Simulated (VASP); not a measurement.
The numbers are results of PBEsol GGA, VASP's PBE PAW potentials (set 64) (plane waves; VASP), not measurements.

VASP ran on this input.

**INCAR**
```
SYSTEM = Fe
PREC = Accurate
ENCUT = 530
EDIFF = 1E-7
NELM = 100
ALGO = Normal
LREAL = .FALSE.
LASPH = .TRUE.
ISMEAR = 1
SIGMA = 0.1
GGA = PS
LMAXMIX = 4
LWAVE = .FALSE.
LCHARG = .FALSE.
IBRION = 6
ISIF = 3
NFREE = 2
POTIM = 0.015
NSW = 1
```

**KPOINTS**
```
Automatic mesh
0
Gamma
17 17 17
0 0 0
```

**POSCAR**
```
Fe
1
   -0.0000000000     1.7002579776     1.7002579776
    1.7002579776    -0.0000000000     1.7002579776
    1.7002579776     1.7002579776    -0.0000000000
Fe
1
Direct
  0.0000000000   0.0000000000   0.0000000000
```

POTCAR, in this order: Fe (PBE.64 set). Program: vasp_std.

**Question.** What will the output report for the number of irreducible k-points (NKPTS), number of bands (NBANDS), largest plane-wave count, number of space-group operations, FFT grid (NGX, NGY, NGZ)?

**Answer.** 
```json
{
  "number of irreducible k-points (NKPTS)": "165",
  "number of bands (NBANDS)": "8",
  "largest_plane_wave_count": "290",
  "number_of_space_group_operations": "48",
  "FFT grid (NGX, NGY, NGZ)": "18 × 18 × 18"
}
```

The structure comes from a measured Fe entry (Fm-3m) of the Crystallography Open Database, whose conditions weren't checked. It was relaxed first, which changed the volume by -17 %. The run is not spin-polarised, so no magnetic state was tried.
